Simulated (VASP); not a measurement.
Method: vdW-DF-cx, VASP's PBE PAW potentials (set 64) (plane waves; VASP).

Input for VASP

### KPOINTS
```
Automatic
0
Gamma
 7 7 7
```

### POSCAR
```
PbS
1
    0.0000000000     2.9700000000     2.9700000000
    2.9700000000     0.0000000000     2.9700000000
    2.9700000000     2.9700000000     0.0000000000
Pb S
1 1
Direct
  0.0000000000   0.0000000000   0.0000000000
  0.5000000000   0.5000000000   0.5000000000
```

INCAR:
```
AGGAC  =  0.0
ALGO  =  Normal
EDIFF  =  1E-6
EDIFFG  =  -0.01
ENCUT  =  520
GGA  =  CX
IBRION  =  2
ISIF  =  3
ISMEAR  =  0
LASPH  =  .TRUE.
LCHARG  =  .FALSE.
LMAXMIX  =  4
LREAL  =  .FALSE.
LUSE_VDW  =  .TRUE.
LWAVE  =  .FALSE.
NELM  =  100
NSW  =  60
PREC  =  Accurate
SIGMA  =  0.05
SYSTEM  =  PbS
```

POTCAR, in this order: Pb_d S (PBE.64 set). Program: vasp_std.

The resulting files:

### OSZICAR
```
       N       E                     dE             d eps       ncg     rms          rms(c)
DAV:   1     0.160437513487E+03    0.16044E+03   -0.98074E+03   560   0.150E+03
DAV:   2     0.917669177016E+01   -0.15126E+03   -0.14786E+03   578   0.356E+02
DAV:   3    -0.441538952072E+01   -0.13592E+02   -0.13252E+02   758   0.108E+02
DAV:   4    -0.475267729863E+01   -0.33729E+00   -0.33708E+00   590   0.201E+01
DAV:   5    -0.476642422459E+01   -0.13747E-01   -0.13747E-01   832   0.403E+00    0.457E+00
DAV:   6    -0.433682403178E+01    0.42960E+00   -0.13551E+00   828   0.926E+00    0.325E+00
DAV:   7    -0.433821052373E+01   -0.13865E-02   -0.12876E-01   596   0.210E+00    0.182E+00
DAV:   8    -0.434088647012E+01   -0.26759E-02   -0.13841E-02   590   0.147E+00    0.218E-01
DAV:   9    -0.434061881389E+01    0.26766E-03   -0.26463E-03   832   0.507E-01    0.780E-02
DAV:  10    -0.434077424107E+01   -0.15543E-03   -0.30232E-04   596   0.118E-01    0.429E-02
DAV:  11    -0.434077936975E+01   -0.51287E-05   -0.43396E-05   704   0.801E-02    0.124E-02
DAV:  12    -0.434078004207E+01   -0.67232E-06   -0.28819E-06   662   0.196E-02
   1 F= -.43407800E+01 E0= -.43407800E+01  d E =-.434078E+01
       N       E                     dE             d eps       ncg     rms          rms(c)
DAV:   1    -0.438835441347E+01   -0.47575E-01   -0.14460E+00   692   0.221E+01    0.127E+00
DAV:   2    -0.434789011701E+01    0.40464E-01   -0.86421E-02   692   0.553E+00    0.436E-01
DAV:   3    -0.434168188093E+01    0.62082E-02   -0.27242E-02   692   0.301E+00    0.117E-01
DAV:   4    -0.434175027310E+01   -0.68392E-04   -0.65140E-04   594   0.242E-01    0.579E-02
DAV:   5    -0.434177150309E+01   -0.21230E-04   -0.86193E-05   730   0.117E-01    0.235E-02
DAV:   6    -0.434177376879E+01   -0.22657E-05   -0.10391E-05   710   0.432E-02    0.398E-03
DAV:   7    -0.434177254187E+01    0.12269E-05   -0.99287E-07   424   0.122E-02    0.169E-03
DAV:   8    -0.434177216840E+01    0.37348E-06   -0.18663E-07   334   0.585E-03
   2 F= -.43417722E+01 E0= -.43417722E+01  d E =-.992126E-03
       N       E                     dE             d eps       ncg     rms          rms(c)
DAV:   1    -0.434601371016E+01   -0.42412E-02   -0.12810E-01   692   0.673E+00    0.372E-01
DAV:   2    -0.434252682295E+01    0.34869E-02   -0.74424E-03   698   0.160E+00    0.129E-01
DAV:   3    -0.434197291567E+01    0.55391E-03   -0.24076E-03   692   0.892E-01    0.327E-02
DAV:   4    -0.434197408844E+01   -0.11728E-05   -0.55901E-05   598   0.723E-02    0.172E-02
DAV:   5    -0.434197310490E+01    0.98354E-06   -0.75827E-06   704   0.338E-02
   3 F= -.43419731E+01 E0= -.43419731E+01  d E =-.119306E-02
```

OUTCAR:
```
------------------------ aborting loop because EDIFF is reached ----------------------------------------
  FORCE on cell =-STRESS in cart. coord.  units (eV):
  Direction    XX          YY          ZZ          XY          YZ          ZX
  --------------------------------------------------------------------------------------
  Total        0.0019762      0.0019762      0.0019762      0.0000000      0.0000000     -0.0000000
  in kB        0.0611042      0.0611042      0.0611042      0.0000000      0.0000000     -0.0000000
  external PRESSURE =       0.0611042 kB  Pullay stress =       0.0000000 kB
  volume of cell :       51.82
      direct lattice vectors                 reciprocal lattice vectors
     0.000000000  2.959022222  2.959022222    -0.168974736  0.168974736  0.168974736
     2.959022222  0.000000000  2.959022222     0.168974736 -0.168974736  0.168974736
     2.959022222  2.959022222 -0.000000000     0.168974736  0.168974736 -0.168974736
  FREE ENERGIE OF THE ION-ELECTRON SYSTEM (eV)
  ---------------------------------------------------
  free  energy   TOTEN  =        -4.3419731049 eV

  energy  without entropy=       -4.3419731049  energy(sigma->0) =       -4.34197310

 reached required accuracy - stopping structural energy minimisation
```
(Selected blocks of OUTCAR.)

### CONTCAR
```
PbS
   1.00000000000000
     0.0000000000000000    2.9590222221799816    2.9590222221799816
     2.9590222221799816    0.0000000000000000    2.9590222221799816
     2.9590222221799816    2.9590222221799816   -0.0000000000000000
  Pb              S
     1     1
Direct
     0.0000000000000000    0.0000000000000000    0.0000000000000000
     0.5000000000000000    0.5000000000000000    0.5000000000000000
```

**OUTCAR**
```
 val. band max:        5.5224039716   @ k =   0.4286   0.0000   0.0000

 cond. band min:       6.4415394779   @ k =   0.4286   0.0000   0.0000


 Fermi energy:         5.8028133981

 k-point     1 :       0.0000    0.0000    0.0000
  band No.  band energies     occupation
      1     -10.9748      2.00000
      2     -10.9748      2.00000
      3     -10.9748      2.00000
      4     -10.9590      2.00000
      5     -10.9590      2.00000
      6      -7.8411      2.00000
      7      -0.2599      2.00000
      8       3.6090      2.00000
      9       3.6090      2.00000
     10       3.6090      2.00000
     11      10.9612      0.00000
     12      10.9612      0.00000
     13      10.9612      0.00000
     14      12.4929      0.00000

 k-point     2 :       0.1429    0.0000    0.0000
  band No.  band energies     occupation
      1     -10.9740      2.00000
      2     -10.9721      2.00000
      3     -10.9721      2.00000
      4     -10.9589      2.00000
      5     -10.9589      2.00000
      6      -7.6640      2.00000
      7      -0.8457      2.00000
      8       3.6645      2.00000
      9       3.6645      2.00000
     10       4.0398      2.00000
     11       9.4875      0.00000
     12      10.0056      0.00000
     13      10.0056      0.00000
     14      12.4273      0.00000

 k-point     3 :       0.2857    0.0000    0.0000
  band No.  band energies     occupation
      1     -10.9822      2.00000
      2     -10.9822      2.00000
      3     -10.9726      2.00000
      4     -10.9420      2.00000
      5     -10.9420      2.00000
      6      -7.1850      2.00000
      7      -2.0142      2.00000
      8       3.8176      2.00000
      9       3.8176      2.00000
     10       4.8054      2.00000
     11       7.7010      0.00000
     12       8.6595      0.00000
     13       8.6595      0.00000
     14      12.7979      0.00000

 k-point     4 :       0.4286    0.0000    0.0000
  band No.  band energies     occupation
...
```

Unless said otherwise, spin-orbit coupling is left out, though it shifts the bands of the heavy elements here.

The compound is PbS in the rock salt structure. This run relaxes it. The 7×7×7 Γ-centred mesh misses the L point (0.5, 0, 0), where PbS has its band edges, so the band edges printed above give too wide a gap. Symmetry was kept, so distortions that lower it aren't found.
